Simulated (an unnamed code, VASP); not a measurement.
## Cu (Cu(111), 5 layers): VASP beside the unnamed code

Wanted: the spread between two codes on one cell, functional and k mesh. The structure shown is the end of the unnamed-code relaxation below.

Main program and level: unnamed code; plane waves, with VASP 6.6.1 beside it; PBE.

## Step 1: Set-up

The cell holds 5 atoms: 5 Cu. Cell: a = 2.553 Å, b = 2.553 Å, c = 23.337 Å, α = 90.0°, β = 90.0°, γ = 60.0°. Vacuum lies along c.

## Step 2: unnamed code: relaxation, PBE

The unnamed code runs on its default PAW (the set named soft_2) files.

This run makes the geometry at which the two programs are then compared.

Contents of input.yaml:

```yaml
crystal:
  lattice:
    - [2.5526554801, 0.0, 0.0]
    - [1.27632774, 2.2106644929, 0.0]
    - [0.0, 0.0, 23.3369378871]
  atoms:
    - { symbol: Cu, position: [0.6666666667, 0.6666666667, 0.3213789245] }
    - { symbol: Cu, position: [0.0, 0.0, 0.4106894623] }
    - { symbol: Cu, position: [0.3333333333, 0.3333333333, 0.5] }
    - { symbol: Cu, position: [0.6666666667, 0.6666666667, 0.5893105377] }
    - { symbol: Cu, position: [0.0, 0.0, 0.6786210755] }
kpoints:
  mp_grid: { grid: [12, 12, 1] }
hamiltonian:
  xc: pbe
scf:
  occupations: { method: fermi_dirac, width: 0.1 }
  convergence: { dr2_threshold: 1.0e-08 }
efield:
  axis: 3
  dipole_correction: true
  ramp_position: 0.97
  ramp_width: 0.04
relax:
  f_tol: 0.01
  constraints: [{ sites: [0, 1, 2] }]
output:
  write_potential: true
  write_density: true
  volumetric_format: npy
```

The run is started by

```console
$ dft run input.yaml --threads 4 --pin off --max-ram 8192MiB --backend cpu --events-out ev --progress --plain --runs-dir out
```

Numbers of over 12 decimals in the logs are rounded to 6 here.

The program printed:

```text
Engine: dft, aarch64-unknown-linux-gnu
Pseudopotentials: kind: paw
Pseudopotential: Cu, paw, valence charge 19, recommended cutoff 420 eV (normal), Cu.paw
Functional definition: PBE
  parameter kappa = 0.804
  parameter beta = 0.066725
  exchange = pbe_x(kappa = kappa, mu = beta*pi^2/3)
  correlation = pbe_c(beta = beta)
Crystal: 5 atoms, lattice volume = 131.692 Å³
Basis set: ecut = 420 eV, 2627 PW (Γ), exchange–correlation on 36×36×320 points (8 copies of the dense FFT grid, shifted against one another)
Bands: 57, of which v1, the nominal top of the filled ones, is band 48 counted from 1 (47 counted from 0)
Symmetry: 6 space group operations
k-points: 19 of 144 (time reversal used)
Non-local potential: Cu, projectors of the file, l = 0: 3, l = 1: 2, l = 2: 3, l = 3: 1
PAW form: soft (Blöchl's): semilocal exchange-correlation on the pseudo side does not see the compensation charge
PAW one-centre angular grid: Cu, 590 points (default); XC on 64 Gauss nodes
Initial density: superposition of atomic densities (neutral atoms: chi_scale 0, normalization atom), corrected by the library's trained network
Initial wavefunctions: pseudopotential atomic-orbital guess
Functional: x = pbe(κ = 0.804, μ = 0.219515), c = pbe(β = 0.066725)
SCF iter   1: F=—  HF=-33124.943049 eV  |F-HF|=—  |Δ(HF+E_count)|=         —  Δρ=1.91e-3  dr2=1.28e-2  ethr=1.77e-3  p=0.001 e·Å  D=1.28e-3 V/Å  ΔV_dip=-0.03 eV  dr2_dipole=5.16e-4  V_vac-E_F(+/−)=4.74/4.77 eV  ⟨swp⟩=7.8  Hψ=4455  notcnv=0  defer=17
efield: sawtooth ramp at fractional position 0.9700 (set: `efield.ramp_position`, or a place that a band, a saddle search or an elastic batch's reference lends), width 0.0400; the density the first Hamiltonian is built on has a dipole p = 0.001 e·Å; the dipole correction subtracts the counter field D = 1.28e-3 V/Å, which shifts the + side's vacuum level by -0.03 eV against the − side's; the planar-averaged density in the ramp window peaks in size at 8.5e-5 e/Å³
preconditioner: auto → LDOS  [metal: Δε(μ)=0.074 eV  Ē_g=8.530 eV  σ=0.100 eV  W_gap=0.18  n_scr=18 (ndim 8)  ℏωp=24.0 eV  f_vac=0.517  D(μ)=1.96/eV (n_scr^D=12)  β→1.0]
SCF iter   2: F=—  HF=-33124.946891 eV  |F-HF|=—  |Δ(HF+E_count)|=   3.84e-3  Δρ=3.53e-3  dr2=1.28e-2  ethr=1.35e-5  p=0.000 e·Å  D=2.08e-4 V/Å  ΔV_dip=-0.00 eV  dr2_dipole=5.22e-6  V_vac-E_F(+/−)=4.80/4.80 eV  ⟨swp⟩=3.1  Hψ=2391  notcnv=0  defer=29
SCF iter   3: F=—  HF=-33124.946339 eV  |F-HF|=—  |Δ(HF+E_count)|=   5.52e-4  Δρ=3.17e-3  dr2=7.84e-3  ethr=1.34e-5  p=0.000 e·Å  D=1.33e-4 V/Å  ΔV_dip=-0.00 eV  dr2_dipole=4.31e-6  V_vac-E_F(+/−)=4.76/4.77 eV  ⟨swp⟩=2.0  Hψ=1773  notcnv=0  defer=29
SCF iter   4: F=—  HF=-33124.945002 eV  |F-HF|=—  |Δ(HF+E_count)|=   1.34e-3  Δρ=6.46e-4  dr2=5.34e-4  ethr=8.25e-6  p=0.000 e·Å  D=6.54e-5 V/Å  ΔV_dip=-0.00 eV  dr2_dipole=1.33e-6  V_vac-E_F(+/−)=4.77/4.78 eV  ⟨swp⟩=2.0  Hψ=1500  notcnv=0  defer=29
SCF iter   5: F=—  HF=-33124.944901 eV  |F-HF|=—  |Δ(HF+E_count)|=   1.02e-4  Δρ=2.90e-4  dr2=8.98e-5  ethr=5.62e-7  p=0.000 e·Å  D=3.37e-5 V/Å  ΔV_dip=-0.00 eV  dr2_dipole=1.73e-7  V_vac-E_F(+/−)=4.78/4.78 eV  ⟨swp⟩=2.1  Hψ=1566  notcnv=0  defer=29
SCF iter   6: F=—  HF=-33124.944874 eV  |F-HF|=—  |Δ(HF+E_count)|=   2.68e-5  Δρ=7.04e-5  dr2=9.03e-6  ethr=9.45e-8  p=0.000 e·Å  D=4.07e-7 V/Å  ΔV_dip=-0.00 eV  dr2_dipole=1.37e-9  V_vac-E_F(+/−)=4.79/4.79 eV  ⟨swp⟩=2.0  Hψ=1537  notcnv=0  defer=29
SCF iter   7: F=—  HF=-33124.944899 eV  |F-HF|=—  |Δ(HF+E_count)|=   2.55e-5  Δρ=4.44e-5  dr2=3.15e-6  ethr=9.51e-9  p=-0.000 e·Å  D=-7.12e-6 V/Å  ΔV_dip=0.00 eV  dr2_dipole=2.18e-9  V_vac-E_F(+/−)=4.79/4.79 eV  ⟨swp⟩=2.1  Hψ=1600  notcnv=0  defer=29
SCF iter   8: F=—  HF=-33124.944899 eV  |F-HF|=—  |Δ(HF+E_count)|=   1.90e-7  Δρ=3.77e-5  dr2=1.22e-6  ethr=3.31e-9  p=-0.000 e·Å  D=-1.66e-5 V/Å  ΔV_dip=0.00 eV  dr2_dipole=1.68e-9  V_vac-E_F(+/−)=4.79/4.79 eV  ⟨swp⟩=2.0  Hψ=1531  notcnv=0  defer=29
SCF iter   9: F=—  HF=-33124.944899 eV  |F-HF|=—  |Δ(HF+E_count)|=   1.14e-7  Δρ=3.85e-6  dr2=1.74e-8  ethr=1.28e-9  p=-0.000 e·Å  D=-1.56e-5 V/Å  ΔV_dip=0.00 eV  dr2_dipole=4.91e-10  V_vac-E_F(+/−)=4.79/4.79 eV  ⟨swp⟩=2.0  Hψ=1511  notcnv=0  defer=29
SCF iter  10: F=-33124.944900 eV  HF=-33124.944900 eV  |F-HF|=2.55e-8  |Δ(HF+E_count)|=   2.59e-7  Δρ=1.96e-6  dr2=3.06e-9  ethr=1.05e-11  p=-0.000 e·Å  D=-1.55e-5 V/Å  ΔV_dip=0.00 eV  dr2_dipole=1.12e-10  V_vac-E_F(+/−)=4.79/4.79 eV  ⟨swp⟩=9.8  Hψ=7647  notcnv=0
SCF 1 converged in 10 iterations: F = -33124.944900 eV  dr2 = 3.06e-9
  greatest PAW one-centre occupation: 1.000 electrons in one spin orbital (limit 2), on the Cu atom at site 4 (counted from 0), in its partial waves of l = 0
relax step   1: F+E_penalty+E_count = -33124.94489956 eV  Δ(F+E_penalty+E_count) = +0.000e0 eV  max|allowed force component| = 7.338e-3 eV/Å  Δτ_max = 0.0000 Å  (10 SCF iters, accepted)
NSCF: frozen V_eff on 19 k-points
the band table was solved once a step of the walk had ended and its energy, with any forces and stress, was formed, with the checks that follow a solve (5539 applications of the Hamiltonian). They found nothing against the state; the energy, forces and stress were not computed again (output.eigenvalues in the input reference)
WARN: The output density's exchange-correlation potential varies sharply where the density is thin. Do not read a vacuum level from v_tot or v_xc, or from such a field of the output density. On a cell that repeats whose density bears no net charge and no dipole along the vacuum's axis use v_es (v_loc + v_h of the components); under efield.dipole_correction with no amplitude use v_es + v_field, which holds any externa [...]
SCF converged after 10 iterations
Free energy (F): -33124.944900 eV
Harris-Foulkes:  -33124.944900 eV  (|F-HF|=2.55e-8)
Internal energy: -33124.879516 eV  (E = F + TS)
E sigma→0 (E₀):  -33124.912208 eV
Entropy (-TS):   -0.065384 eV (-13.077 meV/atom)
Fermi energy:    4.907902 eV
Dipole field:    D = 0.000002 V/Å  (p = 0.000002 e·Å, saw-weighted, corrected)
Work function:   Φ+ = 4.7927 eV   Φ− = 4.7928 eV
Levels:          The Fermi level and band energies are counted from a zero that moves with the ramp; work functions are not
--- Per-component energies (eV) ---
  E_band       = -2909.701604
  E_kinetic    = 1498.535773
  E_local      = -197079.682089  (includes V_loc(G=0)·N_el)
  E_nonlocal   = 1952.853073
  E_hartree    = 96779.705028
  E_xc         = -445.660977
  E_vxc        = -574.898785  (∫ρ·V_xc dr)
  E_paw        = -8317.994993  (= ΣΔE_a)
  E_vpaw       = -2265.915488  (= ΣTr[D̂ρ^β])
  E_aug_tail   = 0.001397  (compensation charges beyond the density's cutoff)
  E_efield     = 0.000000  (sawtooth field / dipole correction)
  E_vefield    = -0.000046  (∫n·V_field dr)
  E_ewald      = 72487.363272
  E_smearing   = -0.065384  (= −TS)
  E_closure    = -0.000000  (closes the sum)
  Σ components = -33124.944900   (vs F -33124.944900, Δ=0.00e0)
--- Forces (eV/Å), atoms counted from 1 ---
  atom   1  Cu    -0.00000000     0.00000000    -0.00734797
  atom   2  Cu    -0.00000000    -0.00000000    -0.00560887
  atom   3  Cu     0.00000000     0.00000000    -0.00000072
  atom   4  Cu     0.00000000     0.00000000     0.00561059
  atom   5  Cu     0.00000000    -0.00000000     0.00733813
  max |Σ_I F_I| component: 8.84e-6 eV/Å
--- Band table (eV; the first three rows and the last of 19) ---
  k-point 0: bands = [... 44 lower, 3.0389, 3.2671, 3.2671, 3.3566, 3.3566, 3.9204, 4.6014, 9.0736, ... 5 higher]
  k-point 1: bands = [... 44 lower, 3.0389, 3.0504, 3.2664, 3.3435, 3.3600, 4.3747, 5.1751, 9.2495, ... 5 higher]
  k-point 2: bands = [... 44 lower, 3.0366, 3.1003, 3.2631, 3.3689, 3.7952, 5.1794, 6.3279, 9.7701, ... 5 higher]
  k-point 18: bands = [... 44 lower, 3.2925, 8.3327, 8.3327, 8.5092, 8.7808, 9.3090, 9.3090, 10.2876, ... 5 higher]
--- Relaxed structure (1 steps of the walk, 1 accepted, 0 SCFs on fresh bases) ---
  F+E_penalty+E_count = -33124.94489956 eV   max|allowed force component| = 7.338e-3 eV/Å
  atoms:
    - { symbol: Cu, position: [0.666667, 0.666667, 0.3213789245] }
    - { symbol: Cu, position: [0.0, 0.0, 0.4106894623] }
    - { symbol: Cu, position: [0.333333, 0.333333, 0.5] }
    - { symbol: Cu, position: [0.666667, 0.666667, 0.5893105377] }
    - { symbol: Cu, position: [0.0, 0.0, 0.678621] }
```

It took 5.1 s on 4 threads of Arm Neoverse V2, shared host; peak memory 0.49 GiB.

Reading the cycles: dr2 is the Hartree energy of the density residual (eV), the measure of convergence; HF is the Harris–Foulkes estimate of the energy, which meets the free energy F at convergence.

## Step 3: VASP: single point, PBE

The same cell, functional, mesh and smearing now go to VASP, with its own data sets.

Lines of VASP's logs that name or quote its potential files are left out.

Contents of INCAR:

```
SYSTEM = Cu
PREC = Accurate
ENCUT = 520
EDIFF = 1E-06
NELM = 120
ISMEAR = -1
SIGMA = 0.1
LREAL = .FALSE.
ALGO = Normal
GGA = PE
NBANDS = 34
LASPH = .TRUE.
LORBIT = 11
LWAVE = .FALSE.
LCHARG = .FALSE.
ISIF = 2
LDIPOL = .TRUE.
IDIPOL = 3
DIPOL = 0.5 0.5 0.5
LVHAR = .TRUE.
GGA_COMPAT = .FALSE.
NELMDL = -8
KPAR = 2
```

Contents of POSCAR:

```
Cu
1.0
    2.5526554801      0.0000000000      0.0000000000
    1.2763277400      2.2106644929      0.0000000000
    0.0000000000      0.0000000000     23.3369378871
Cu
5
Direct
    0.6666666667      0.6666666666      0.3213789245
    0.0000000001      1.0000000000      0.4106894623
    0.3333333334      0.3333333333      0.5000000000
    0.6666666667      0.6666666666      0.5893105377
    0.0000000001      1.0000000000      0.6786210755
```

Contents of KPOINTS:

```
Automatic mesh
0
Gamma
12 12 1
0 0 0
```

The projector-augmented-wave data sets are Cu (PBE family, release 64).

The run is started by

```console
$ mpirun -np 2 vasp_std
```

The program printed:

```text
[banner, memory and clock lines left out]
running    2 mpi-ranks, on    1 nodes
 distrk:  each k-point on    1 cores,    2 groups
 distr:  one band on    1 cores,    1 groups

 POSCAR found type information on POSCAR Cu
 POSCAR found :  1 types and       5 ions
 LDA part: xc-table for (Slater+PW92), standard interpolation
 POSCAR, INCAR and KPOINTS ok, starting setup
 FFT: planning ... GRIDC
 FFT: planning ... GRID_SOFT
 FFT: planning ... GRID
 WAVECAR not read
 entering main loop
       N       E                     dE             d eps       ncg     rms          rms(c)
DAV:   1     0.470593558851E+03    0.47059E+03   -0.24568E+04  1300   0.222E+03
DAV:   2     0.243169776552E+02   -0.44628E+03   -0.43491E+03  1294   0.414E+02
DAV:   3    -0.203999299177E+02   -0.44717E+02   -0.42743E+02  1366   0.187E+02
DAV:   4    -0.219020222515E+02   -0.15021E+01   -0.14923E+01  1486   0.431E+01
DAV:   5    -0.219366726731E+02   -0.34650E-01   -0.34618E-01  1490   0.537E+00
DAV:   6    -0.219383040678E+02   -0.16314E-02   -0.16312E-02  1688   0.998E-01
DAV:   7    -0.219383846850E+02   -0.80617E-04   -0.80613E-04  1664   0.190E-01
DAV:   8    -0.219383877312E+02   -0.30462E-05   -0.30460E-05  1432   0.305E-02    0.168E+01
DAV:   9    -0.197829205627E+02    0.21555E+01   -0.49416E+01  1458   0.127E+02    0.928E+00
DAV:  10    -0.177706989091E+02    0.20122E+01   -0.10062E+01  1546   0.556E+01    0.104E+00
DAV:  11    -0.177884165826E+02   -0.17718E-01   -0.64200E-01  1770   0.318E+01    0.172E+00
DAV:  12    -0.177502260399E+02    0.38191E-01   -0.19303E-01  1892   0.173E+01    0.976E-01
DAV:  13    -0.177365014693E+02    0.13725E-01   -0.54953E-02  2034   0.676E+00    0.345E-01
DAV:  14    -0.177350841682E+02    0.14173E-02   -0.21309E-02  1600   0.509E+00    0.206E-01
[...]
DAV:  19    -0.177340146529E+02   -0.50338E-04   -0.40471E-05  1442   0.158E-01    0.490E-03
DAV:  20    -0.177340612658E+02   -0.46613E-04   -0.12908E-05  1502   0.572E-02    0.442E-03
DAV:  21    -0.177340862551E+02   -0.24989E-04   -0.57877E-06  1308   0.480E-02    0.278E-03
DAV:  22    -0.177341077816E+02   -0.21527E-04   -0.31758E-06   908   0.288E-02    0.338E-03
DAV:  23    -0.177341158655E+02   -0.80839E-05   -0.15565E-06   962   0.255E-02    0.956E-04
DAV:  24    -0.177341287496E+02   -0.12884E-04   -0.90117E-07   864   0.178E-02    0.158E-03
DAV:  25    -0.177341311769E+02   -0.24273E-05   -0.27426E-07   874   0.126E-02    0.307E-04
DAV:  26    -0.177341321162E+02   -0.93930E-06   -0.13641E-07   814   0.401E-03
   1 F= -.17734132E+02 E0= -.17701522E+02  d E =-.652200E-01
```

From OUTCAR (step 3):

```text
ion  position               nearest neighbor table
   1  0.667  0.667  0.321-   2 2.55   2 2.55   2 2.55
   2  0.000  0.000  0.411-   3 2.55   3 2.55   3 2.55   1 2.55   1 2.55   1 2.55
   3  0.333  0.333  0.500-   2 2.55   4 2.55   4 2.55   2 2.55   4 2.55   2 2.55
   4  0.667  0.667  0.589-   3 2.55   3 2.55   3 2.55   5 2.55   5 2.55   5 2.55
   5  0.000  0.000  0.679-   4 2.55   4 2.55   4 2.55

  LATTYP: Found a hexagonal cell.
 ALAT       =     2.5526554801
 C/A-ratio  =     9.1422199623

 Subroutine GETGRP returns: Found 12 space group operations
 (whereof  6 operations were pure point group operations)

The static configuration has the point symmetry C_3v.
 The point group associated with its full space group is D_3d.

 Found     19 irreducible k-points:

   k-points           NKPTS =     19   k-points in BZ     NKDIM =     19   number of bands    NBANDS=     34

   dimension x,y,z NGX =    20 NGY =   20 NGZ =  180
   dimension x,y,z NGXF=    40 NGYF=   40 NGZF=  360

   ENCUT  =  520.0 eV  38.22 Ry    6.18 a.u.   4.75  4.75 43.39*2*pi/ulx,y,z

   NELECT =      55.0000    total number of electrons

 k-points in reciprocal lattice and weights: Automatic mesh
   0.00000000  0.00000000  0.00000000       0.007
   0.08333333  0.00000000  0.00000000       0.042
   0.16666667 -0.00000000  0.00000000       0.042
   0.25000000  0.00000000  0.00000000       0.042
   0.33333333 -0.00000000  0.00000000       0.042
   0.41666667  0.00000000  0.00000000       0.042
   0.50000000  0.00000000  0.00000000       0.021
   0.16666667  0.08333333  0.00000000       0.042
   0.25000000  0.08333333  0.00000000       0.083
[...]
-0.41666667  0.25000000  0.00000000       0.083
  -0.33333333  0.33333333  0.00000000       0.014

 dipolmoment           0.000000      0.000000      0.000000 electrons x Angstroem

 average (electrostatic) potential at core
       1 -70.2124       2 -70.4720       3 -70.4276       4 -70.4720       5 -70.2123

 E-fermi :   0.8028

 k-point     1 :       0.0000    0.0000    0.0000
  band No.  band energies     occupation
    ...
     27      -0.8751      2.00000
     28      -0.7862      2.00000
     29      -0.7862      2.00000
     30      -0.1745      1.99989
     31       0.5241      1.88400
     32       4.9484      0.00000
     33       5.4069      0.00000
     34       5.9462      0.00000

 k-point     2 :       0.0833    0.0000    0.0000
  band No.  band energies     occupation
    ...
     26      -1.0836      2.00000
     27      -0.8758      2.00000
     28      -0.7880      2.00000
     29      -0.7828      2.00000
     30       0.2694      1.99040
     31       1.0862      0.11109
     32       5.1259      0.00000
     33       5.6173      0.00000
     34       6.1243      0.00000

 k-point     3 :       0.1667   -0.0000    0.0000
  band No.  band energies     occupation
    ...
     25      -1.1020      2.00000
     26      -1.0327      2.00000
     27      -0.8791      2.00000
     28      -0.7741      2.00000
     29      -0.3300      1.99998
     30       1.0732      0.12547
     31       2.2326      0.00000
     32       5.6511      0.00000
     33       6.2486      0.00000
     34       6.6787      0.00000

  Total       -0.1376400     -0.1376400      0.2259816      0.0000000     -0.0000000     -0.0000000
  in kB       -1.6745428     -1.6745428      2.7493162      0.0000000     -0.0000000     -0.0000000
  external PRESSURE =      -0.1999231 kB  Pullay stress =       0.0000000 kB

  energy-cutoff  :      520.00
  volume of cell :      131.69
      direct lattice vectors                 reciprocal lattice vectors
     2.552655480  0.000000000  0.000000000     0.391748909 -0.226176338  0.000000000
     1.276327740  2.210664493  0.000000000     0.000000000  0.452352676  0.000000000
     0.000000000  0.000000000 23.336937887     0.000000000  0.000000000  0.042850523

 POSITION                                       TOTAL-FORCE (eV/Angst)
 -----------------------------------------------------------------------------------
      2.55266      1.47378      7.50000        -0.000000     -0.000000     -0.026268
      0.00000      0.00000      9.58423         0.000000      0.000000     -0.005585
      1.27633      0.73689     11.66847         0.000000      0.000000     -0.000000
      2.55266      1.47378     13.75270        -0.000000     -0.000000      0.005585
      0.00000      0.00000     15.83694         0.000000      0.000000      0.026268
 -----------------------------------------------------------------------------------
    total drift:                               -0.000002     -0.000001      0.000072

  FREE ENERGIE OF THE ION-ELECTRON SYSTEM (eV)
  ---------------------------------------------------
  free  energy   TOTEN  =       -17.7341321162 eV

  energy  without entropy=      -17.6689121570  energy(sigma->0) =      -17.70152214

 vacuum level on the upper side and lower side of the slab         5.571         5.571

 total charge
# of ion       s       p       d       tot
------------------------------------------
    1        0.454   0.295   9.183   9.932
    2        0.444   0.378   9.180  10.002
    3        0.448   0.390   9.169  10.007
    4        0.444   0.378   9.180  10.002
    5        0.454   0.295   9.183   9.932
--------------------------------------------------
tot          2.244   1.736  45.895  49.875

[... 3 further parts left out ...]
```

This run has no spin polarisation. Its electron count is odd, so without a moment it is a metal by construction.

## Step 4: Differences

Known differences besides the potentials themselves: the data sets hold 95 valence electrons in the unnamed code (on its default PAW (the set named soft_2) files) and 55 in VASP; the cutoff is 420 eV in the unnamed code and 520 eV in VASP. Total energies have different zeros and are not compared.

The two programs side by side:

| quantity | unnamed code | VASP | difference |
| --- | --- | --- | --- |
| work function, lower of the two faces (eV) | 4.79 | 4.77 | +0.02 |
| work function, higher of the two faces (eV) | 4.79 | 4.77 | +0.02 |

The largest component of a force difference here is 19 meV/Å. Where the cell holds vacuum, a pressure given here is an average over it and none of the material.

## Step 5: Results

```
difference in work function, higher of the two faces (single point, PBE) : 0.025 eV
r.m.s. force difference (single point, PBE)                              : 6.9 meV/Å
```

What this shows: The r.m.s. force difference is 6.9 meV/Å (single point, PBE), within the 12 meV/Å picked in this series as the mark of a large difference. The data sets hold unlike numbers of valence electrons (95 in the unnamed code and 55 in VASP), so part of the differences may come from the potentials. How closely two codes agree says nothing of how well the functional describes the real material.

[Lines on the potential files, build, host, timing and source positions are cut from VASP's logs without a mark.]

[Logs are printed without paths, hosts, clocks, repeated set-up lines and the standing remarks that a program may print on its own settings, such as how far it seeks lower states.]

[Hosts, paths, dates, database ids (printed as entryN), source tags and the programs' standing remarks are cut or masked in the printed files.]

[VASP runs that did not converge can be left out without a line of their own.]
